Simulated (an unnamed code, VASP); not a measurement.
# TlCdH3 (perovskite type (invented)): VASP beside the unnamed code, part 2 of 2

One calculation is typed for both programs; each brings its own data sets. How far apart do they land? The cell is generated by rule, not measured, and may not be a known phase. The cell is taken from a series of runs on this material, whose earlier steps may have relaxed, scaled, displaced or heated it; both programs get it as it stands.

VASP 6.6.1 and the unnamed code.

So far: The structure; VASP: relaxation of cell and atoms, LDA.

## 3. The unnamed code: relaxation of cell and atoms, LDA

Level of this step: the unnamed code beside VASP: Kohn-Sham DFT, plane waves, LDA (unnamed code).

The unnamed code runs on its default PAW (the set named soft_2) files.

The same cell, functional (in two slightly different forms), mesh and smearing now go to the unnamed code, which takes its cutoff from its data sets.

File input.yaml:

```yaml
crystal:
  lattice:
    - [4.0341432199, 0.0, 0.0]
    - [0.0, 4.0341432199, 0.0]
    - [0.0, 0.0, 4.0341432199]
  atoms:
    - { symbol: Tl, position: [0.0, 0.0, 0.0] }
    - { symbol: Cd, position: [0.5, 0.5, 0.5] }
    - { symbol: H, position: [0.5, 0.5, 0.0] }
    - { symbol: H, position: [0.5, 0.0, 0.5] }
    - { symbol: H, position: [0.0, 0.5, 0.5] }
kpoints:
  mp_grid: { grid: [10, 10, 10] }
hamiltonian:
  xc: lda
scf:
  occupations: { method: gaussian, width: 0.1 }
output:
  forces: true
  stress: true
  eigenvalues: true
  write_density: true
  write_potential: true
  elf: true
  volumetric_format: npy
relax:
  adjacent_minimum: "off"
  f_tol: 0.005
  max_steps: 80
  cell: { stress_tol: 0.05 }
```

Command:

```
$ dft run input.yaml --threads 4 --pin off --max-ram 9216MiB --backend cpu --events-out ev --progress --plain --runs-dir out
```

Numbers of over 12 decimals in the logs are rounded to 6 here.

The program printed:

```text
Engine: dft, x86_64-unknown-linux-gnu
Pseudopotentials: kind: paw
Pseudopotential: Tl, paw, valence charge 13, recommended cutoff 420 eV (normal), Tl.paw
Pseudopotential: Cd, paw, valence charge 20, recommended cutoff 420 eV (normal), Cd.paw
Pseudopotential: H, paw, valence charge 1, recommended cutoff 420 eV (normal), H.paw
Functional definition: SPW92
  exchange = slater_x
  correlation = pw_c
Crystal: 5 atoms, lattice volume = 65.653 Å³
Basis set: ecut = 420 eV, 1309 PW (Γ)
Bands: 23, of which v1, the nominal top of the filled ones, is band 18 counted from 1 (17 counted from 0)
Symmetry: 48 space group operations
Space group: Pm-3m (ITA 221), of the structure as read, at distance tolerance 4.0e-5 Å
k-points: 56 of 1000
Non-local potential: Tl, projectors of the file, l = 0: 2, l = 1: 2, l = 2: 2, l = 3: 1
Non-local potential: Cd, projectors of the file, l = 0: 3, l = 1: 2, l = 2: 2, l = 3: 1
Non-local potential: H, projectors of the file, l = 0: 2, l = 1: 1
PAW form: soft (Blöchl's): semilocal exchange-correlation on the pseudo side does not see the compensation charge
PAW frozen core: Tl, regenerated for the run's functional, and the local potential with it (the file was generated under x = pbe(κ = 0.804, μ = 0.219515), c = pbe(β = 0.066725))
PAW frozen core: Cd, regenerated for the run's functional, and the local potential with it (the file was generated under x = pbe(κ = 0.804, μ = 0.219515), c = pbe(β = 0.066725))
PAW one-centre angular grid: Tl, 590 points (default); XC on 64 Gauss nodes
PAW one-centre angular grid: Cd, 590 points (default); XC on 64 Gauss nodes
PAW one-centre angular grid: H, 110 points (default); XC on 64 Gauss nodes
Initial density: superposition of atomic densities (neutral atoms: chi_scale 0, normalization atom), corrected by the library's trained network
Initial wavefunctions: pseudopotential atomic-orbital guess
Functional: x = slater, c = lda
SCF iter   1: F=—  HF=-19309.806920 eV  |F-HF|=—  |Δ(HF+E_count)|=         —  Δρ=1.58e-2  dr2=1.20e-1  ethr=1.77e-3  ⟨swp⟩=5.9  Hψ=5565  notcnv=0
preconditioner: auto → Kerker (q_TF=auto, 2.468 Å⁻¹)  [metal: Δε(μ)=0.041 eV  Ē_g=12.425 eV  σ=0.100 eV  W_gap=0.22  n_scr=18 (ndim 8)  ℏωp=24.2 eV  f_vac=0.000  D(μ)=1.47/eV (n_scr^D=6)]
SCF iter   2: F=—  HF=-19309.776407 eV  |F-HF|=—  |Δ(HF+E_count)|=   3.05e-2  Δρ=7.18e-3  dr2=2.75e-2  ethr=3.34e-4  ⟨swp⟩=1.1  Hψ=1741  notcnv=0
SCF iter   3: F=—  HF=-19309.767305 eV  |F-HF|=—  |Δ(HF+E_count)|=   9.10e-3  Δρ=9.75e-4  dr2=4.52e-4  ethr=7.65e-5  ⟨swp⟩=2.0  Hψ=1468  notcnv=0
SCF iter   4: F=—  HF=-19309.767271 eV  |F-HF|=—  |Δ(HF+E_count)|=   3.42e-5  Δρ=3.67e-4  dr2=4.11e-5  ethr=1.25e-6  ⟨swp⟩=2.1  Hψ=1770  notcnv=0  defer=3
SCF iter   5: F=—  HF=-19309.767278 eV  |F-HF|=—  |Δ(HF+E_count)|=   7.13e-6  Δρ=3.52e-5  dr2=3.74e-7  ethr=1.14e-7  ⟨swp⟩=2.1  Hψ=1495  notcnv=0
SCF iter   6: F=-19309.767279 eV  HF=-19309.767279 eV  |F-HF|=7.45e-9  |Δ(HF+E_count)|=   3.67e-7  Δρ=6.64e-6  dr2=1.58e-8  ethr=2.78e-10  ⟨swp⟩=11.1  Hψ=8497  notcnv=0
SCF 1 converged in 6 iterations: F = -19309.767279 eV  dr2 = 1.58e-8
  greatest PAW one-centre occupation: 1.000 electrons in one spin orbital (limit 2), on the Cd atom at site 1 (counted from 0), in its partial waves of l = 0
relax step   1: F+E_penalty+E_count = -19309.76727863 eV  Δ(F+E_penalty+E_count) = +0.000e0 eV  max|allowed force component| = 4.573e-28 eV/Å  Δτ_max = 0.0000 Å  P = -0.711 GPa  Ω = 65.653 Å³  (6 SCF iters, dr2 threshold 1.00e-7 eV, accepted)
[...]
relax step   2: F+E_penalty+E_count = -19309.76931397 eV  Δ(F+E_penalty+E_count) = -2.035e-3 eV  max|allowed force component| = 2.335e-29 eV/Å  Δτ_max = 0.0000 Å  P = +0.455 GPa  Ω = 64.254 Å³  energy of the carried Pulay correction = +8.188e-4 eV  (5 SCF iters, dr2 threshold 5.00e-7 eV, accepted)
[...]
relax step   3: F+E_penalty+E_count = -19309.76973791 eV  Δ(F+E_penalty+E_count) = -4.239e-4 eV  max|allowed force component| = 2.632e-29 eV/Å  Δτ_max = 0.0000 Å  P = -0.010 GPa  Ω = 64.793 Å³  energy of the carried Pulay correction = +5.016e-4 eV  (4 SCF iters, dr2 threshold 5.00e-7 eV, accepted)
[...]
relax step   4: F+E_penalty+E_count = -19309.76923715 eV  Δ(F+E_penalty+E_count) = +5.008e-4 eV  max|allowed force component| = 4.086e-29 eV/Å  Δτ_max = 0.0000 Å  P = -0.012 GPa  Ω = 64.793 Å³  stress off target by 1.24e-2 GPa  SCF on the basis re-selected at this cell (its energy is not comparable with the rows above)  (5 SCF iters)
basis re-selected at this cell: Δ(F+E_penalty+E_count) = +5.008e-4 eV, ΔP = -0.002 GPa vs the last step (what re-selecting the basis moved, of the pressure what is left beyond the Pulay correction that the steps carried, after the strain that the cell walked since its last selection, with what the two solves' SCF thresholds leave and, on support functions, any second-order correction that the steps lacked; it is no m [...]
SCF converged after 5 iterations
Free energy (F): -19309.769237 eV
Harris-Foulkes:  -19309.769237 eV  (|F-HF|=3.64e-12)
Internal energy: -19309.764501 eV  (E = F + TS)
E sigma→0 (E₀):  -19309.766869 eV
Entropy (-TS):   -0.004736 eV (-0.947 meV/atom)
Fermi energy:    9.045797 eV
--- Per-component energies (eV) ---
  E_band       = -493.349202
  E_kinetic    = 875.173998
  E_local      = -4560.553304  (includes V_loc(G=0)·N_el)
  E_nonlocal   = 365.859375
  E_hartree    = 2018.955800
  E_xc         = -431.250974
  E_vxc        = -399.206026  (∫ρ·V_xc dr)
  E_paw        = -13813.452146  (= ΣΔE_a)
  E_vpaw       = -812.531977  (= ΣTr[D̂ρ^β])
  E_aug_tail   = -0.002812  (compensation charges beyond the density's cutoff)
  E_ewald      = -3765.119446
  E_core_change = 0.625008  (= ΣΔE_core)
  E_smearing   = -0.004736  (= −TS)
  E_closure    = -0.000000  (closes the sum)
  Σ components = -19309.769237   (vs F -19309.769237, Δ=0.00e0)
--- Forces (eV/Å), atoms counted from 1 ---
  atom   1  Tl    -0.00000000     0.00000000     0.00000000
  atom   2  Cd    -0.00000000    -0.00000000    -0.00000000
  atom   3  H     -0.00000000     0.00000000    -0.00000000
  atom   4  H      0.00000000     0.00000000     0.00000000
  atom   5  H      0.00000000     0.00000000    -0.00000000
  max |Σ_I F_I| component: 4.81e-29 eV/Å
--- Stress (GPa, compression-positive) ---
       -0.012442      -0.000000       0.000000
       -0.000000      -0.012442       0.000000
        0.000000       0.000000      -0.012442
  P = ⅓ Tr σ = -0.0124 GPa (-0.124 kbar)
--- Band table (eV; the first three rows and the last of 56) ---
  k-point 0: bands = [... 14 lower, 0.6380, 7.0062, 9.2901, 9.2901, 10.3879, 10.3879, 10.3879, 18.6244, ... 1 higher]
  k-point 1: bands = [... 14 lower, 0.6360, 6.6463, 8.5369, 9.2988, 10.5201, 10.5201, 11.5367, 17.5152, ... 1 higher]
  k-point 2: bands = [... 14 lower, 0.6309, 5.5812, 8.0777, 9.3215, 10.9090, 10.9090, 13.0742, 16.2438, ... 1 higher]
  k-point 55: bands = [... 14 lower, 4.5048, 5.4982, 5.4982, 5.4982, 7.6523, 9.4719, 9.4719, 9.4719, ... 1 higher]
--- Relaxed structure (3 steps of the walk, 3 accepted, 1 SCFs on fresh bases) ---
  F+E_penalty+E_count = -19309.76923715 eV   max|allowed force component| = 4.086e-29 eV/Å   (the final SCF, on the basis selected at the relaxed cell)
  cell:  # Å, volume = 64.7926 Å³
    - [4.016445, 0, 0]
    - [0, 4.016445, 0.0]
    - [0.0, 0.0, 4.016445]
  atoms:
    - { symbol: Tl, position: [0, 0, 0] }
    - { symbol: Cd, position: [0.500000, 0.500000, 0.500000] }
    - { symbol: H, position: [0.500000, 0.500000, 0] }
    - { symbol: H, position: [0.500000, 0, 0.500000] }
    - { symbol: H, position: [0, 0.500000, 0.500000] }
```

It took 3.7 s on 4 threads of Intel Xeon Platinum 8488C (Sapphire Rapids), shared host; peak memory 0.48 GiB.

Reading the cycles: dr2 is the Hartree energy of the density residual (eV), the measure of convergence; HF is the Harris–Foulkes estimate of the energy, which meets the free energy F at convergence.

## 4. Side by side

Known differences besides the potentials themselves: the two LDA forms differ slightly; the data sets hold 36 valence electrons in the unnamed code (on its default PAW (the set named soft_2) files) and 28 in VASP; the cutoff is 420 eV in the unnamed code and 600 eV in VASP; VASP's log shows a relativistic correction to its local exchange, the unnamed code's none; the unnamed code adds a Pulay correction to the stress that steers its cell, VASP none. Total energies have different zeros and are not compared.

Compared:

```
                                         quantity  unnamed  VASP  difference
                                      volume (Å³)   64.79  65.19     -0.61 %
edge a after relaxation, in the typed setting (Å)   4.016  4.025     -0.20 %
```

## 5. Summary of results

| Quantity | Value |
| --- | --- |
| difference in volume (relaxation of cell and atoms, LDA) | -0.61 % |

What this shows: The difference in volume is -0.61 % (relaxation of cell and atoms, LDA), within the 1.2 % picked in this series as the mark of a large difference, as far as the stopping tolerances let one tell. The data sets hold unlike numbers of valence electrons (36 in the unnamed code and 28 in VASP), so part of the differences may come from the potentials. Such differences can come from data sets, numerical settings and the points named under the comparisons, not from the functional's error against experiment.

[Lines on the potential files, build, host, timing and source positions are cut from VASP's logs without a mark.]

[Logs are printed without paths, hosts, clocks, repeated set-up lines and the standing remarks that a program may print on its own settings, such as how far it seeks lower states.]

[Hosts, paths, dates, database ids (printed as entryN), source tags and the programs' standing remarks are cut or masked in the printed files.]

[VASP runs that did not converge can be left out without a line of their own.]
